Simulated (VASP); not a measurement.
VASP input:

POSCAR:
```
AlN
1
    1.5861000000    -2.7472060000     0.0000000000
    1.5861000000     2.7472060000     0.0000000000
    0.0000000000     0.0000000000     5.0796000000
Al N
2 2
Direct
  0.6953954814   0.3802617911   0.5000000000
  0.3333330000   0.6666670000   0.0000000000
  0.6666670000   0.3333330000   0.8820000000
  0.3333330000   0.6666670000   0.3820000000
```

**KPOINTS**
```
Automatic mesh
0
Gamma
6 6 4
0 0 0
```

### INCAR
```
SYSTEM = AlN
PREC = Accurate
ENCUT = 520
EDIFF = 1E-6
NELM = 100
ALGO = Normal
LREAL = .FALSE.
LASPH = .TRUE.
ISMEAR = 0
SIGMA = 0.05
GGA = PE
LWAVE = .FALSE.
LCHARG = .FALSE.
ISIF = 2
IBRION = 2
NSW = 2
EDIFFG = -0.01
```

POTCAR, in this order: Al N (PBE.64 set). Program: vasp_std.

Output of the run:

File standard output:
```
 POSCAR found type information on POSCAR AlN
 POSCAR found :  2 types and       4 ions
 Reading from existing POTCAR
 Reading from existing POTCAR
 LDA part: xc-table for (Slater+PW92), standard interpolation
 POSCAR, INCAR and KPOINTS ok, starting setup
 WAVECAR not read
 entering main loop
       N       E                     dE             d eps       ncg     rms          rms(c)
DAV:   1     0.524742439549E+02    0.52474E+02   -0.74395E+03  1824   0.118E+03
DAV:   2    -0.299466507973E+02   -0.82421E+02   -0.75712E+02  2740   0.218E+02
DAV:   3    -0.341892261583E+02   -0.42426E+01   -0.42212E+01  2364   0.538E+01
DAV:   4    -0.342276933750E+02   -0.38467E-01   -0.38458E-01  2076   0.597E+00
DAV:   5    -0.342282702959E+02   -0.57692E-03   -0.57689E-03  2312   0.754E-01    0.119E+01
DAV:   6    -0.296275066710E+02    0.46008E+01   -0.17293E+01  2256   0.313E+01    0.416E+00
DAV:   7    -0.296516493756E+02   -0.24143E-01   -0.63229E-01  1996   0.623E+00    0.283E+00
DAV:   8    -0.296443132253E+02    0.73362E-02   -0.86421E-02  2048   0.308E+00    0.513E-01
DAV:   9    -0.296389887886E+02    0.53244E-02   -0.22659E-02  2368   0.111E+00    0.250E-01
DAV:  10    -0.296395739794E+02   -0.58519E-03   -0.24554E-03  2196   0.380E-01    0.121E-01
DAV:  11    -0.296395122358E+02    0.61744E-04   -0.21869E-04  2132   0.123E-01    0.273E-02
DAV:  12    -0.296395159549E+02   -0.37191E-05   -0.69862E-06  2112   0.271E-02    0.756E-03
DAV:  13    -0.296395160424E+02   -0.87460E-07   -0.42605E-06  2096   0.169E-02
   1 F= -.29639516E+02 E0= -.29639516E+02  d E =-.296395E+02
 bond charge predicted
       N       E                     dE             d eps       ncg     rms          rms(c)
DAV:   1    -0.297229127537E+02   -0.83397E-01   -0.15410E+01  1836   0.353E+01    0.649E-01
DAV:   2    -0.297360943665E+02   -0.13182E-01   -0.23332E-01  2288   0.410E+00    0.410E-01
DAV:   3    -0.297307266405E+02    0.53677E-02   -0.74422E-03  2248   0.913E-01    0.182E-01
DAV:   4    -0.297300636965E+02    0.66294E-03   -0.54040E-03  2392   0.662E-01    0.648E-02
DAV:   5    -0.297300973055E+02   -0.33609E-04   -0.62782E-04  2036   0.227E-01    0.447E-02
DAV:   6    -0.297301097577E+02   -0.12452E-04   -0.34638E-05  2288   0.567E-02    0.198E-02
DAV:   7    -0.297301001222E+02    0.96356E-05   -0.28903E-05  2188   0.567E-02    0.303E-03
DAV:   8    -0.297301006719E+02   -0.54969E-06   -0.54497E-06  1912   0.206E-02
   2 F= -.29730101E+02 E0= -.29730101E+02  d E =-.905846E-01
 trial-energy change:   -0.090585  1 .order   -0.088174   -0.174425   -0.001924
```

File OUTCAR:
```
------------------------ aborting loop because EDIFF is reached ----------------------------------------
  FORCE on cell =-STRESS in cart. coord.  units (eV):
  Direction    XX          YY          ZZ          XY          YZ          ZX
  --------------------------------------------------------------------------------------
  Total       -2.2514020     -2.0751582     -1.6451127      0.0373553     -0.0433124      0.0283038
  in kB      -81.4858730    -75.1070129    -59.5422087      1.3520146     -1.5676241      1.0244102
  external PRESSURE =     -72.0450315 kB  Pullay stress =       0.0000000 kB
  volume of cell :       44.27
      direct lattice vectors                 reciprocal lattice vectors
     1.586100000 -2.747206000  0.000000000     0.315238636 -0.182003097  0.000000000
     1.586100000  2.747206000  0.000000000     0.315238636  0.182003097  0.000000000
     0.000000000  0.000000000  5.079600000     0.000000000  0.000000000  0.196865895
  FREE ENERGIE OF THE ION-ELECTRON SYSTEM (eV)
  ---------------------------------------------------
  free  energy   TOTEN  =       -29.7301006719 eV

  energy  without entropy=      -29.7301006719  energy(sigma->0) =      -29.73010067
```
(Selected blocks of OUTCAR.)

Task: Read input and log: which fault does this run have?
A. SIGMA is far too large
B. MAGMOM holds more values than there are atoms
C. the tetrahedron method needs a mesh, and KPOINTS holds a single point
D. NSW is too small for the relaxation to finish

Result: D, NSW is too small for the relaxation to finish. The run did not converge; its last values are not results. Against the sound run, the energy per atom (σ→0) rises by 0.002 eV/atom; the pressure rises by 0.04 GPa; the band gap increases by 0.02 eV.

To mend it, set NSW = 40.

The mended run (PBE GGA, plane waves, VASP's PBE PAW potentials (set 64)) converges, and its OSZICAR ends with
```
  11 F= -.29739091E+02 E0= -.29739091E+02  d E =-.799029E-04
```

The compound is AlN in the wurtzite structure. In the starting cell atoms are displaced from their ideal sites.
